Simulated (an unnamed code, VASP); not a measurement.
# Cross-check of Ga2Te2WS3 (2H-WTe2 under alpha-Ga2S3 ferroelectric layer, AB) between VASP and the unnamed code, part 2 of 2

One calculation is typed for both programs; each brings its own data sets. How far apart do they land? The cell is taken from a series of runs on this material, whose earlier steps may have relaxed, scaled, displaced or heated it; both programs get it as it stands.

VASP 6.6.1 and the unnamed code.

So far: The structure; VASP: single point, PBE with D3(BJ).

**3. The unnamed code: single point, PBE with D3(BJ)**

Level of this step: the unnamed code beside VASP: Kohn-Sham DFT, plane waves, PBE with D3(BJ) (unnamed code).

The unnamed code runs on its default PAW (the set named soft_2) files.

The same cell, functional, mesh and smearing now go to the unnamed code, which takes its cutoff from its data sets.

Contents of input.yaml:

```yaml
crystal:
  lattice:
    - [3.5622752153, 0.0, 0.0]
    - [-1.7811376077, 3.0850208317, 0.0]
    - [0.0, 0.0, 31.4113724692]
  atoms:
    - { symbol: Te, position: [0.3333333333, 0.6666666667, 0.2865204317] }
    - { symbol: W, position: [0.0, 0.0, 0.3439149244] }
    - { symbol: Te, position: [0.3333333333, 0.6666666667, 0.4012913288] }
    - { symbol: S, position: [0.3333333333, 0.6666666667, 0.5229484527] }
    - { symbol: Ga, position: [0.6666666667, 0.3333333333, 0.5573448945] }
    - { symbol: S, position: [0.6666666667, 0.3333333333, 0.6273798644] }
    - { symbol: Ga, position: [0.0, 0.0, 0.6764762178] }
    - { symbol: S, position: [0.3333333333, 0.6666666667, 0.7134795683] }
kpoints:
  mp_grid: { grid: [18, 18, 1] }
  band_path:
    path: [[0, 0, 0], [0.5, 0, 0], [0.33333333, 0.33333333, 0], [0, 0, 0]]
    npoints: 16
hamiltonian:
  xc: pbe
  dispersion: d3bj
scf:
  occupations: { method: fermi_dirac, width: 0.02585 }
  convergence: { dr2_threshold: 1.0e-10 }
efield:
  axis: 3
  dipole_correction: true
  ramp_position: 0.97
  ramp_width: 0.06
  amplitude: 0
output:
  dos: { projected: true, e_range: [-6, 5] }
  write_potential: true
  write_density: true
  volumetric_format: npy
  elf: true
```

Started as:

```console
dft run input.yaml --threads 4 --pin off --max-ram 8192MiB --backend cpu --events-out ev --progress --plain --runs-dir out
```

Numbers of over 12 decimals in the logs are rounded to 6 here.

The program printed:

```text
Engine: dft, x86_64-unknown-linux-gnu
Pseudopotentials: kind: paw
Pseudopotential: Te, paw, valence charge 16, recommended cutoff 420 eV (normal), Te.paw
Pseudopotential: W, paw, valence charge 14, recommended cutoff 420 eV (normal), W.paw
Pseudopotential: S, paw, valence charge 6, recommended cutoff 420 eV (normal), S.paw
Pseudopotential: Ga, paw, valence charge 13, recommended cutoff 420 eV (normal), Ga.paw
Functional definition: PBE
  parameter kappa = 0.804
  parameter beta = 0.066725
  exchange = pbe_x(kappa = kappa, mu = beta*pi^2/3)
  correlation = pbe_c(beta = beta)
Crystal: 8 atoms, lattice volume = 345.201 Å³
Basis set: ecut = 420 eV, 6687 PW (Γ)
Bands: 54, of which v1, the nominal top of the filled ones, is band 45 counted from 1 (44 counted from 0)
Symmetry: 6 space group operations
Space group: P3m1 (ITA 156), of the structure as read, at distance tolerance 7.0e-5 Å
k-points: 37 of 324 (time reversal used)
Non-local potential: Te, projectors of the file, l = 0: 2, l = 1: 2, l = 2: 2, l = 3: 2
Non-local potential: W, projectors of the file, l = 0: 3, l = 1: 2, l = 2: 2, l = 3: 1
Non-local potential: S, projectors of the file, l = 0: 2, l = 1: 2, l = 2: 2
Non-local potential: Ga, projectors of the file, l = 0: 2, l = 1: 2, l = 2: 3, l = 3: 1
PAW form: soft (Blöchl's): semilocal exchange-correlation on the pseudo side does not see the compensation charge
PAW one-centre angular grid: Te, 590 points (default); XC on 64 Gauss nodes
PAW one-centre angular grid: W, 590 points (default); XC on 64 Gauss nodes
PAW one-centre angular grid: S, 110 points (default); XC on 64 Gauss nodes
PAW one-centre angular grid: Ga, 590 points (default); XC on 64 Gauss nodes
Initial density: superposition of atomic densities (neutral atoms: chi_scale 0, normalization atom), corrected by the library's trained network
Initial wavefunctions: pseudopotential atomic-orbital guess
Functional: x = pbe(κ = 0.804, μ = 0.219515), c = pbe(β = 0.066725)
SCF iter   1: F=—  HF=-34622.672744 eV  |F-HF|=—  |Δ(HF+E_count)|=         —  Δρ=2.26e-3  dr2=2.59e-2  ethr=1.77e-3  p=-0.104 e·Å  D=-5.47e-2 V/Å  ΔV_dip=1.72 eV  dr2_dipole=3.24e-3  V_vac-E_F(+/−)=5.98/4.27 eV  ⟨swp⟩=10.9  Hψ=9369  notcnv=0  defer=7
efield: sawtooth ramp at fractional position 0.9700 (set: `efield.ramp_position`, or a place that a band, a saddle search or an elastic batch's reference lends), width 0.0600; the density the first Hamiltonian is built on has a dipole p = -0.104 e·Å; the dipole correction subtracts the counter field D = -5.47e-2 V/Å, which shifts the + side's vacuum level by +1.72 eV against the − side's; the planar-averaged density in the ramp window peaks in size at 2.1e-5 e/Å³
preconditioner: auto → Resta (q_TF=auto, 2.181 Å⁻¹)  ε∞=2.9  [insulator: Δε(μ)=1.047 eV  Ē_g=11.483 eV  σ=0.026 eV  W_gap=1.00  n_scr=62 (ndim 8)  ℏωp=15.7 eV  f_vac=0.480  D(μ)=0.00/eV (n_scr^D=0)  ε∞_Penn≈2.9  vacuum switching on, ρ_ref=9.6e-3 e/Å³]
SCF iter   2: F=—  HF=-34622.674074 eV  |F-HF|=—  |Δ(HF+E_count)|=   1.33e-3  Δρ=1.34e-3  dr2=2.41e-2  ethr=2.87e-5  p=-0.086 e·Å  D=-4.50e-2 V/Å  ΔV_dip=1.41 eV  dr2_dipole=2.01e-3  V_vac-E_F(+/−)=5.76/4.35 eV  ⟨swp⟩=3.5  Hψ=4011  notcnv=0  defer=89
SCF iter   3: F=—  HF=-34622.673589 eV  |F-HF|=—  |Δ(HF+E_count)|=   4.84e-4  Δρ=8.94e-4  dr2=5.78e-3  ethr=2.67e-5  p=-0.097 e·Å  D=-5.06e-2 V/Å  ΔV_dip=1.59 eV  dr2_dipole=1.11e-3  V_vac-E_F(+/−)=5.81/4.22 eV  ⟨swp⟩=2.9  Hψ=2544  notcnv=0  defer=89
SCF iter   4: F=—  HF=-34622.674270 eV  |F-HF|=—  |Δ(HF+E_count)|=   6.80e-4  Δρ=4.24e-4  dr2=1.40e-3  ethr=6.43e-6  p=-0.090 e·Å  D=-4.74e-2 V/Å  ΔV_dip=1.49 eV  dr2_dipole=4.73e-5  V_vac-E_F(+/−)=5.69/4.21 eV  ⟨swp⟩=2.0  Hψ=2300  notcnv=0  defer=89
SCF iter   5: F=—  HF=-34622.674510 eV  |F-HF|=—  |Δ(HF+E_count)|=   2.41e-4  Δρ=1.21e-4  dr2=1.22e-4  ethr=1.55e-6  p=-0.090 e·Å  D=-4.71e-2 V/Å  ΔV_dip=1.48 eV  dr2_dipole=5.15e-5  V_vac-E_F(+/−)=5.67/4.19 eV  ⟨swp⟩=2.0  Hψ=2444  notcnv=0  defer=89
SCF iter   6: F=—  HF=-34622.674526 eV  |F-HF|=—  |Δ(HF+E_count)|=   1.57e-5  Δρ=5.52e-5  dr2=1.26e-5  ethr=1.35e-7  p=-0.088 e·Å  D=-4.62e-2 V/Å  ΔV_dip=1.45 eV  dr2_dipole=4.81e-7  V_vac-E_F(+/−)=5.64/4.19 eV  ⟨swp⟩=2.0  Hψ=3051  notcnv=0  defer=89
SCF iter   7: F=—  HF=-34622.674532 eV  |F-HF|=—  |Δ(HF+E_count)|=   5.64e-6  Δρ=1.75e-5  dr2=3.26e-6  ethr=1.40e-8  p=-0.088 e·Å  D=-4.63e-2 V/Å  ΔV_dip=1.45 eV  dr2_dipole=2.23e-7  V_vac-E_F(+/−)=5.64/4.19 eV  ⟨swp⟩=2.8  Hψ=3780  notcnv=0  defer=89
SCF iter   8: F=—  HF=-34622.674663 eV  |F-HF|=—  |Δ(HF+E_count)|=   1.31e-4  Δρ=7.26e-6  dr2=2.25e-7  ethr=3.62e-9  p=-0.088 e·Å  D=-4.62e-2 V/Å  ΔV_dip=1.45 eV  dr2_dipole=3.02e-8  V_vac-E_F(+/−)=5.64/4.19 eV  ⟨swp⟩=2.0  Hψ=3072  notcnv=0  defer=89
SCF iter   9: F=—  HF=-34622.674663 eV  |F-HF|=—  |Δ(HF+E_count)|=   6.09e-8  Δρ=2.72e-6  dr2=3.34e-8  ethr=2.50e-10  p=-0.088 e·Å  D=-4.62e-2 V/Å  ΔV_dip=1.45 eV  dr2_dipole=3.42e-9  V_vac-E_F(+/−)=5.64/4.19 eV  ⟨swp⟩=2.5  Hψ=3463  notcnv=0  defer=89
SCF iter  10: F=—  HF=-34622.674663 eV  |F-HF|=—  |Δ(HF+E_count)|=   3.08e-8  Δρ=1.54e-6  dr2=2.46e-8  ethr=3.71e-11  p=-0.088 e·Å  D=-4.62e-2 V/Å  ΔV_dip=1.45 eV  dr2_dipole=4.67e-10  V_vac-E_F(+/−)=5.64/4.19 eV  ⟨swp⟩=2.8  Hψ=3122  notcnv=0  defer=89
SCF iter  11: F=—  HF=-34622.674663 eV  |F-HF|=—  |Δ(HF+E_count)|=   2.12e-9  Δρ=5.90e-7  dr2=2.70e-9  ethr=2.74e-11  p=-0.088 e·Å  D=-4.62e-2 V/Å  ΔV_dip=1.45 eV  dr2_dipole=1.15e-10  V_vac-E_F(+/−)=5.64/4.19 eV  ⟨swp⟩=2.0  Hψ=2827  notcnv=0  defer=89
SCF iter  12: F=—  HF=-34622.674663 eV  |F-HF|=—  |Δ(HF+E_count)|=  5.09e-10  Δρ=1.93e-7  dr2=1.38e-10  ethr=3.00e-12  p=-0.088 e·Å  D=-4.62e-2 V/Å  ΔV_dip=1.45 eV  dr2_dipole=1.39e-13  V_vac-E_F(+/−)=5.64/4.19 eV  ⟨swp⟩=2.1  Hψ=3058  notcnv=0  defer=89
SCF iter  13: F=-34622.674663 eV  HF=-34622.674663 eV  |F-HF|=5.82e-11  |Δ(HF+E_count)|=  9.46e-11  Δρ=8.85e-8  dr2=3.42e-11  ethr=1.00e-12  p=-0.088 e·Å  D=-4.62e-2 V/Å  ΔV_dip=1.45 eV  dr2_dipole=1.42e-12  V_vac-E_F(+/−)=5.64/4.19 eV  ⟨swp⟩=12.8  Hψ=6178  notcnv=0
SCF 1 converged in 13 iterations: F = -34622.674663 eV  dr2 = 3.42e-11
  greatest PAW one-centre occupation: 0.999 electrons in one spin orbital (limit 2), on the W atom at site 1 (counted from 0), in its partial waves of l = 0
NSCF: frozen V_eff on 49 k-points
efield: sawtooth ramp at fractional position 0.9700 (kept from the solve that this one continues, or follows in the run), width 0.0600; the density the first Hamiltonian is built on has a dipole p = -0.088 e·Å; the dipole correction subtracts the counter field D = -4.62e-2 V/Å, which shifts the + side's vacuum level by +1.45 eV against the − side's; the planar-averaged density in the ramp window peaks in size at 2.6e-6 e/Å³
WARN: The output density's exchange-correlation potential varies sharply where the density is thin. Do not read a vacuum level from v_tot or v_xc, or from such a field of the output density. On a cell that repeats whose density bears no net charge and no dipole along the vacuum's axis use v_es (v_loc + v_h of the components); under efield.dipole_correction with no amplitude use v_es + v_field, which holds any externa [...]
SCF converged after 13 iterations
Free energy (F): -34622.674663 eV
Harris-Foulkes:  -34622.674663 eV  (|F-HF|=5.82e-11)
Internal energy: -34622.674663 eV  (E = F + TS)
E sigma→0 (E₀):  -34622.674663 eV
Fermi energy:    2.667552 eV
Dipole field:    D = -0.046233 V/Å  (p = -0.088200 e·Å, saw-weighted, corrected)
Work function:   Φ+ = 5.6420 eV   Φ− = 4.1898 eV
Levels:          The Fermi level and band energies are counted from a zero that moves with the ramp; work functions are not
--- Per-component energies (eV) ---
  E_band       = -1443.733628
  E_kinetic    = 1364.743943
  E_local      = -91163.047094  (includes V_loc(G=0)·N_el)
  E_nonlocal   = 322.892355
  E_hartree    = 45297.238833
  E_xc         = -943.655249
  E_vxc        = -823.940354  (∫ρ·V_xc dr)
  E_paw        = -23674.033078  (= ΣΔE_a)
  E_vpaw       = -1736.020168  (= ΣTr[D̂ρ^β])
  E_aug_tail   = -0.000646  (compensation charges beyond the density's cutoff)
  E_efield     = 0.002039  (sawtooth field / dipole correction)
  E_vefield    = -2.838975  (∫n·V_field dr)
  E_ewald      = 34175.781645
  E_disp       = -2.597411  (pairwise vdW)
  E_smearing   = -0.000000  (= −TS)
  E_closure    = 0.000000  (closes the sum)
  Σ components = -34622.674663   (vs F -34622.674663, Δ=0.00e0)
--- Band table (eV; the first three rows and the last of 37) ---
  k-point 0: bands = [... 41 lower, 1.2881, 1.4183, 1.4183, 1.7118, 3.5048, 4.8434, 5.1818, 5.1818, ... 5 higher]
  k-point 1: bands = [... 41 lower, 1.2419, 1.3460, 1.5146, 1.7085, 3.6876, 5.0019, 5.0144, 5.1805, ... 5 higher]
  k-point 2: bands = [... 41 lower, 1.0323, 1.2580, 1.5823, 1.6780, 4.0490, 4.6522, 4.6859, 5.1296, ... 5 higher]
  k-point 36: bands = [... 41 lower, -0.4504, 0.3233, 1.0643, 2.1479, 3.1850, 3.9675, 4.2149, 4.7946, ... 5 higher]
```

Elapsed: 70 s, on 4 threads of Intel Xeon at 2.50GHz (Skylake/Cascade Lake), shared host; peak memory 1.3 GiB.

**4. Comparison**

Known differences besides the potentials themselves: the data sets hold 90 valence electrons in the unnamed code (on its default PAW (the set named soft_2) files) and 62 in VASP; the cutoff is 420 eV in the unnamed code and 520 eV in VASP. Total energies have different zeros and are not compared.

Compared:

```csv
quantity,unnamed code,VASP,difference
gap on the k mesh (eV),1.037,1.028,+0.009
```

A gap on the mesh is an upper bound, since the band edges may lie between its points; neither run holds spin-orbit coupling, which can move the band edges of a compound of W. Where the cell holds vacuum, a pressure given here is an average over it and none of the material.

**5. What came out**

| Quantity | Value |
| --- | --- |
| difference in gap on the k mesh (single point, PBE with D3(BJ)) | 0.0091 eV |

What this shows: The difference in gap on the k mesh is 0.0091 eV (single point, PBE with D3(BJ)), within the 0.08 eV picked in this series as the mark of a large difference. The data sets hold unlike numbers of valence electrons (90 in the unnamed code and 62 in VASP), so part of the differences may come from the potentials. How closely two codes agree says nothing of how well the functional describes the real material.

[Lines on the potential files, build, host, timing and source positions are cut from VASP's logs without a mark.]

[Logs are printed without paths, hosts, clocks, repeated set-up lines and the standing remarks that a program may print on its own settings, such as how far it seeks lower states.]

[Hosts, paths, dates, database ids (printed as entryN), source tags and the programs' standing remarks are cut or masked in the printed files.]

[VASP runs that did not converge can be left out without a line of their own.]
